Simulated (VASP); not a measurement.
VASP runs on Ir (fcc) share one base input (PBE GGA, plane waves, VASP's PBE PAW potentials (set 64)) and change the settings named in each case.

File POSCAR:
```
Ir
1
    0.0000000000     1.9584000000     1.9584000000
    1.9584000000     0.0000000000     1.9584000000
    1.9584000000     1.9584000000     0.0000000000
Ir
1
Direct
  0.0000000000   0.0000000000   0.0000000000
```

**KPOINTS**
```
kpoints
0
gamma
 14 14 14
0 0 0
```

### INCAR
```
# general
SYSTEM   =  Ir
PREC     =  Accurate
ENCUT    =  400
LREAL    =  .FALSE.   # projection in real space or not
LASPH    =  .TRUE.   # aspherical one-centre terms

# electronic loop
EDIFF    =  1E-6   # SCF stop (eV)
NELM     =  100
ALGO     =  Normal   # blocked Davidson
LMAXMIX  =  6

# smearing
ISMEAR   =  1
SIGMA    =  0.1   # width (eV)

# functional
GGA      =  PE   # PBE

# ions
ISIF     =  2

# output
LWAVE    =  .FALSE.
LCHARG   =  .FALSE.
```

POTCAR, in this order: Ir (PBE.64 set). Program: vasp_std.

| change | E(σ→0) (eV/atom) | pressure (GPa) | −TS (eV) | irreducible k-points |
|---|---|---|---|---|
| base run | -8.8214 | -10.71 | -0.0016 | 104 |
| KPOINTS 1×1×1 Γ-centred mesh | -17.4762 | -62.59 | -0.0413 | 1 |
| KPOINTS 2×2×2 Γ-centred mesh | -4.3440 | 56.06 | -0.0281 | 3 |
| KPOINTS 6×6×6 Γ-centred mesh | -8.7694 | -10.32 | -0.0004 | 16 |
| KPOINTS 7×7×7 Γ-centred mesh | -8.9036 | -11.87 | 0.0001 | 20 |
| KPOINTS 11×11×11 Γ-centred mesh | (withheld) | (withheld) | (withheld) | 56 |
| KPOINTS 15×15×15 Γ-centred mesh | (withheld) | (withheld) | -0.0004 | 120 |

Q: Fill in the missing entries.

A: 
- KPOINTS 15×15×15 Γ-centred mesh, E(σ→0) (eV/atom): -8.8365
- KPOINTS 15×15×15 Γ-centred mesh, pressure (GPa): -11.02
- KPOINTS 11×11×11 Γ-centred mesh, E(σ→0) (eV/atom): -8.8052
- KPOINTS 11×11×11 Γ-centred mesh, pressure (GPa): -10.49
- KPOINTS 11×11×11 Γ-centred mesh, −TS (eV): -0.0011

Unless said otherwise, spin-orbit coupling is left out, though it shifts the bands of the heavy elements here.

Left out are runs that ran out of time, are held back, or changed the cell or the kind of run, fixed moments of cells without a moment, rows past the twelfth, gaps on odd meshes, pressures of charged cells and columns that move by less than the noise.

The compound is Ir in the fcc structure. The cell was not relaxed at this level.
